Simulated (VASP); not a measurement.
OSZICAR of a VASP run on Pd₁₆O:

File OSZICAR:
```
...
DAV:   1    -0.835510694355E+02   -0.25254E-02   -0.21374E+00  1386   0.455E+00    0.313E-01
DAV:   2    -0.835664480462E+02   -0.15379E-01   -0.87008E-02  1563   0.976E-01    0.146E+00
DAV:   3    -0.835607359372E+02    0.57121E-02   -0.14481E-01  1603   0.124E+00    0.113E+00
DAV:   4    -0.835570292286E+02    0.37067E-02   -0.10769E-02  1495   0.463E-01    0.621E-01
DAV:   5    -0.835552633014E+02    0.17659E-02   -0.48371E-03  1539   0.375E-01    0.408E-01
DAV:   6    -0.835554072439E+02   -0.14394E-03   -0.20548E-03  1700   0.191E-01    0.344E-01
DAV:   7    -0.835550366053E+02    0.37064E-03   -0.34000E-03  1547   0.242E-01    0.241E-01
DAV:   8    -0.835549436285E+02    0.92977E-04   -0.14100E-03  1505   0.158E-01    0.125E-01
DAV:   9    -0.835548829015E+02    0.60727E-04   -0.50325E-04  1511   0.114E-01    0.516E-02
DAV:  10    -0.835548797146E+02    0.31869E-05   -0.93226E-05  1235   0.501E-02
   9 F= -.83554880E+02 E0= -.83549657E+02  d E =-.632979E-02
       N       E                     dE             d eps       ncg     rms          rms(c)
DAV:   1    -0.835307527639E+02    0.24130E-01   -0.19270E+01  1386   0.136E+01    0.946E-01
DAV:   2    -0.836722993494E+02   -0.14155E+00   -0.80145E-01  1528   0.304E+00    0.440E+00
DAV:   3    -0.836120760082E+02    0.60223E-01   -0.13646E+00  1571   0.375E+00    0.310E+00
DAV:   4    -0.835907596957E+02    0.21316E-01   -0.84531E-02  1495   0.127E+00    0.199E+00
DAV:   5    -0.835707523920E+02    0.20007E-01   -0.92671E-02  1523   0.133E+00    0.136E+00
DAV:   6    -0.835687683978E+02    0.19840E-02   -0.16024E-02  1623   0.541E-01    0.103E+00
DAV:   7    -0.835651406631E+02    0.36277E-02   -0.17514E-02  1507   0.612E-01    0.574E-01
DAV:   8    -0.835643950092E+02    0.74565E-03   -0.63382E-03  1468   0.410E-01    0.310E-01
DAV:   9    -0.835642635496E+02    0.13146E-03   -0.18284E-03  1481   0.259E-01    0.194E-01
DAV:  10    -0.835641556476E+02    0.10790E-03   -0.11399E-03  1491   0.171E-01    0.851E-02
DAV:  11    -0.835641372626E+02    0.18385E-04   -0.32339E-04  1469   0.113E-01    0.661E-02
DAV:  12    -0.835641916284E+02   -0.54366E-04   -0.12079E-04  1179   0.538E-02    0.108E-01
DAV:  13    -0.835641900862E+02    0.15423E-05   -0.37473E-05   834   0.382E-02
  10 F= -.83564190E+02 E0= -.83559161E+02  d E =-.156402E-01
       N       E                     dE             d eps       ncg     rms          rms(c)
DAV:   1    -0.835636769230E+02    0.51471E-03   -0.34543E-01  1386   0.182E+00    0.164E-01
DAV:   2    -0.835933958773E+02   -0.29719E-01   -0.12836E-01  1735   0.120E+00    0.231E+00
DAV:   3    -0.835632952480E+02    0.30101E-01   -0.15927E-01  1675   0.125E+00    0.400E-01
DAV:   4    -0.835650871708E+02   -0.17919E-02   -0.35248E-03  1501   0.211E-01    0.356E-01
DAV:   5    -0.835645320252E+02    0.55515E-03   -0.28014E-03  1587   0.219E-01    0.266E-01
DAV:   6    -0.835643828214E+02    0.14920E-03   -0.56028E-04  1514   0.115E-01    0.201E-01
DAV:   7    -0.835642943708E+02    0.88451E-04   -0.33153E-04  1590   0.881E-02    0.121E-01
DAV:   8    -0.835642800145E+02    0.14356E-04   -0.21324E-04  1490   0.796E-02    0.669E-02
DAV:   9    -0.835642699662E+02    0.10048E-04   -0.79647E-05  1077   0.528E-02    0.243E-02
DAV:  10    -0.835642723716E+02   -0.24053E-05   -0.18547E-05   773   0.245E-02
  11 F= -.83564272E+02 E0= -.83559223E+02  d E =-.157225E-01
       N       E                     dE             d eps       ncg     rms          rms(c)
DAV:   1    -0.835658542634E+02   -0.15843E-02   -0.11383E+00  1386   0.323E+00    0.204E-01
DAV:   2    -0.835945958189E+02   -0.28742E-01   -0.13225E-01  1536   0.123E+00    0.224E+00
DAV:   3    -0.835667416966E+02    0.27854E-01   -0.13932E-01  1544   0.122E+00    0.330E-01
DAV:   4    -0.835685567408E+02   -0.18150E-02   -0.62372E-03  1520   0.343E-01    0.332E-01
DAV:   5    -0.835679970833E+02    0.55966E-03   -0.50949E-03  1571   0.301E-01    0.249E-01
DAV:   6    -0.835676941304E+02    0.30295E-03   -0.77416E-04  1538   0.125E-01    0.101E-01
DAV:   7    -0.835677651192E+02   -0.70989E-04   -0.52412E-04  1504   0.104E-01    0.982E-02
DAV:   8    -0.835677447625E+02    0.20357E-04   -0.53970E-04  1484   0.122E-01    0.773E-02
DAV:   9    -0.835677180991E+02    0.26663E-04   -0.18653E-04  1455   0.771E-02    0.388E-02
DAV:  10    -0.835677163306E+02    0.17685E-05   -0.50576E-05   977   0.396E-02
  12 F= -.83567716E+02 E0= -.83562583E+02  d E =-.344396E-02
       N       E                     dE             d eps       ncg     rms          rms(c)
DAV:   1    -0.835566472980E+02    0.11071E-01   -0.10249E+01  1386   0.969E+00    0.596E-01
DAV:   2    -0.837497037170E+02   -0.19306E+00   -0.88594E-01  1544   0.325E+00    0.576E+00
DAV:   3    -0.835711580426E+02    0.17855E+00   -0.92535E-01  1528   0.315E+00    0.104E+00
DAV:   4    -0.835798115284E+02   -0.86535E-02   -0.57459E-02  1531   0.996E-01    0.913E-01
DAV:   5    -0.835760686018E+02    0.37429E-02   -0.42954E-02  1560   0.861E-01    0.719E-01
DAV:   6    -0.835733966006E+02    0.26720E-02   -0.70256E-03  1528   0.382E-01    0.282E-01
DAV:   7    -0.835739822260E+02   -0.58563E-03   -0.47036E-03  1522   0.322E-01    0.321E-01
DAV:   8    -0.835735764445E+02    0.40578E-03   -0.52245E-03  1502   0.382E-01    0.218E-01
DAV:   9    -0.835733446643E+02    0.23178E-03   -0.14683E-03  1465   0.222E-01    0.104E-01
DAV:  10    -0.835733538304E+02   -0.91661E-05   -0.57727E-04  1482   0.125E-01    0.913E-02
DAV:  11    -0.835733179931E+02    0.35837E-04   -0.17319E-04  1458   0.804E-02    0.571E-02
DAV:  12    -0.835733125096E+02    0.54836E-05   -0.74524E-05  1161   0.502E-02
  13 F= -.83573313E+02 E0= -.83567948E+02  d E =-.904014E-02
       N       E                     dE             d eps       ncg     rms          rms(c)
DAV:   1    -0.835722338478E+02    0.10841E-02   -0.85884E-01  1386   0.280E+00    0.198E-01
DAV:   2    -0.836187820857E+02   -0.46548E-01   -0.21082E-01  1618   0.151E+00    0.292E+00
DAV:   3    -0.835716141340E+02    0.47168E-01   -0.22026E-01  1611   0.147E+00    0.274E-01
DAV:   4    -0.835743186144E+02   -0.27045E-02   -0.65756E-03  1517   0.336E-01    0.312E-01
DAV:   5    -0.835738710239E+02    0.44759E-03   -0.44283E-03  1544   0.282E-01    0.228E-01
DAV:   6    -0.835736054077E+02    0.26562E-03   -0.66063E-04  1533   0.121E-01    0.910E-02
DAV:   7    -0.835736620604E+02   -0.56653E-04   -0.44902E-04  1504   0.957E-02    0.919E-02
DAV:   8    -0.835736389504E+02    0.23110E-04   -0.42795E-04  1481   0.107E-01    0.658E-02
DAV:   9    -0.835736288723E+02    0.10078E-04   -0.14964E-04  1430   0.700E-02    0.399E-02
DAV:  10    -0.835736266990E+02    0.21733E-05   -0.45129E-05   919   0.397E-02
  14 F= -.83573627E+02 E0= -.83568247E+02  d E =-.935433E-02
       N       E                     dE             d eps       ncg     rms          rms(c)
DAV:   1    -0.835736235405E+02    0.53318E-05   -0.87107E-01  1386   0.257E+00    0.299E-01
DAV:   2    -0.836629471963E+02   -0.89324E-01   -0.37284E-01  1949   0.178E+00    0.475E+00
DAV:   3    -0.835704288837E+02    0.92518E-01   -0.34612E-01  1640   0.167E+00    0.872E-01
DAV:   4    -0.835767933680E+02   -0.63645E-02   -0.14105E-02  1495   0.474E-01    0.907E-01
DAV:   5    -0.835764781754E+02    0.31519E-03   -0.54729E-03  1533   0.362E-01    0.832E-01
DAV:   6    -0.835760770102E+02    0.40117E-03   -0.35858E-03  1533   0.346E-01    0.707E-01
DAV:   7    -0.835747783631E+02    0.12986E-02   -0.38520E-03  1880   0.279E-01    0.363E-01
DAV:   8    -0.835745278777E+02    0.25049E-03   -0.28356E-03  1531   0.242E-01    0.199E-01
DAV:   9    -0.835744514453E+02    0.76432E-04   -0.75379E-04  1456   0.129E-01    0.695E-02
DAV:  10    -0.835744725604E+02   -0.21115E-04   -0.73263E-05  1385   0.435E-02    0.482E-02
DAV:  11    -0.835744652976E+02    0.72628E-05   -0.58587E-05   944   0.284E-02
  15 F= -.83574465E+02 E0= -.83569081E+02  d E =-.838599E-03
       N       E                     dE             d eps       ncg     rms          rms(c)
DAV:   1    -0.835744787774E+02   -0.62170E-05   -0.23555E-02  1386   0.424E-01    0.555E-02
DAV:   2    -0.835792166127E+02   -0.47378E-02   -0.20119E-02  2101   0.443E-01    0.954E-01
DAV:   3    -0.835742821026E+02    0.49345E-02   -0.16063E-02  1736   0.421E-01    0.163E-01
DAV:   4    -0.835745211558E+02   -0.23905E-03   -0.49944E-04  1521   0.865E-02    0.134E-01
DAV:   5    -0.835745463048E+02   -0.25149E-04   -0.18223E-04  1467   0.706E-02    0.132E-01
DAV:   6    -0.835745176355E+02    0.28669E-04   -0.10034E-04  1045   0.543E-02    0.948E-02
DAV:   7    -0.835745005988E+02    0.17037E-04   -0.64967E-05   931   0.405E-02    0.525E-02
DAV:   8    -0.835744977553E+02    0.28435E-05   -0.73909E-05  1069   0.388E-02
  16 F= -.83574498E+02 E0= -.83569115E+02  d E =-.871056E-03
       N       E                     dE             d eps       ncg     rms          rms(c)
DAV:   1    -0.835741691120E+02    0.33149E-03   -0.67142E-01  1386   0.245E+00    0.177E-01
DAV:   2    -0.835797515859E+02   -0.55825E-02   -0.32046E-02  1480   0.570E-01    0.106E+00
DAV:   3    -0.835753269423E+02    0.44246E-02   -0.12643E-02  1526   0.397E-01    0.404E-01
DAV:   4    -0.835769266743E+02   -0.15997E-02   -0.85091E-03  1576   0.359E-01    0.593E-01
DAV:   5    -0.835754142101E+02    0.15125E-02   -0.47459E-03  1571   0.291E-01    0.324E-01
DAV:   6    -0.835752202817E+02    0.19393E-03   -0.87772E-04  1579   0.144E-01    0.227E-01
DAV:   7    -0.835751876512E+02    0.32630E-04   -0.98516E-04  1595   0.138E-01    0.124E-01
DAV:   8    -0.835751398860E+02    0.47765E-04   -0.39761E-04  1493   0.115E-01    0.570E-02
DAV:   9    -0.835751339830E+02    0.59031E-05   -0.68045E-05  1072   0.492E-02
  17 F= -.83575134E+02 E0= -.83569740E+02  d E =-.636228E-03
```

Problem. Which electronic solver shows in the log?

Solution. It is blocked Davidson (ALGO = Normal, or the opening steps of other solvers). The INCAR had ALGO = Normal.

Problem. Can the final energy be trusted as converged?

Solution. The calculation finished and met its thresholds. It stopped with EDIFF = 1E-5, NELM = 100, NSW = 50 and EDIFFG = -0.03 after 17 ionic steps (PBE GGA, plane waves, VASP's PBE PAW potentials (set 64)).

The cell is a thin slab with vacuum, built from Pd (fcc): (111) face, O adsorbed on top of a Pd atom. Symmetry holds O on this site, so the relaxation can't reach the more stable hollow site, and the energy isn't that of the adsorption minimum.
